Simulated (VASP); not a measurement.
A convergence study with VASP on SiNi (space group no. 62 when undisturbed): a few settings are varied, all else stays as given below, so the limit is that of these other settings. One atom is moved off its site, so that forces are finite.

```
NiSi
1.0
    5.15696     0.00000     0.00000
    0.00000     3.33126     0.00000
    0.00000     0.00000     5.58649
Si Ni
4 4
Cartesian
  4.23433   2.49845   3.30312
  0.92263   0.83282   2.33336
  3.50112   0.83282   0.45988
  1.65585   2.49845   5.12661
  2.61948   0.83282   3.84641
  2.53748   2.49845   1.74008
  5.11597   2.49845   1.05316
  0.04100   0.83282   4.53332
```

Method: PBE GGA, VASP's PBE PAW potentials (set 64) (plane waves; VASP). The last row used: 300 eV cut-off, 10×15×9 Γ-centred mesh, tetrahedra with Blöchl corrections, potentials Si Ni.

```
setting       E (eV/atom)  pressure (GPa)  largest force (eV/Å)  irreducible k-points
------------  -----------  --------------  --------------------  --------------------
3×4×3 mesh        -5.9390            3.23                 0.433                    15
4×5×3 mesh        -5.9491            3.25                 0.468                    21
4×6×4 mesh        -5.9504            3.06                 0.471                    40
5×8×5 mesh        -5.9460            3.16                 0.460                    65
6×10×6 mesh       -5.9467            3.10                 0.466                   120
8×12×7 mesh       -5.9465            3.20                 0.467                   203
10×15×9 mesh      -5.9467            3.19                 0.469                   368
```

Left out are rungs that failed or repeat a setting and relaxations that didn't move; long series are thinned to 24 rows.

The structure comes from a computed database's SiNi entry (space group no. 62). The cell was not relaxed at this level, it is distorted from the ideal structure. The run is not spin-polarised, so no magnetic state was tried.
